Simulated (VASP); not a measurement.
A convergence study with VASP on BaO (rock salt): one setting is varied, all else stays as given below, so the limit is that of these other settings.

```
CELL_PARAMETERS angstrom
      0.00000     2.77000     2.77000
      2.77000     0.00000     2.77000
      2.77000     2.77000     0.00000
ATOMIC_POSITIONS crystal
  Ba 0.00000 0.00000 0.00000
  O  0.50000 0.50000 0.50000
```

Computed with PBE GGA, VASP's PBE PAW potentials (set 64) (plane waves; VASP). The tightest run used: 700 eV cut-off, 12×12×12 Γ-centred mesh, Gaussian smearing of 0.010 eV, potentials Ba_sv O. The Γ modes are without LO–TO splitting, so the highest one listed is the transverse optical mode; the longitudinal one lies above it.

```csv
setting,mean ε∞,highest Γ mode (cm⁻¹),irreducible k-points
4×4×4 mesh,4.50,106.5,8
6×6×6 mesh,4.31,117.4,16
8×8×8 mesh,4.29,117.6,29
```

**Question.** These are the cheaper rows. Estimate the results at 12×12×12 mesh, and how far the last row shown lies from them.

**Answer.** 
```csv
quantity,tightest run,last row shown is off by
mean ε∞,4.29,0.00
highest Γ mode (cm⁻¹),117.5,0.0
```

The offsets were taken before rounding. Left out are rungs that failed or repeat a setting and relaxations that didn't move; long series are thinned to 24 rows.

The compound is BaO in the rock salt structure. The cell was not relaxed at this level.
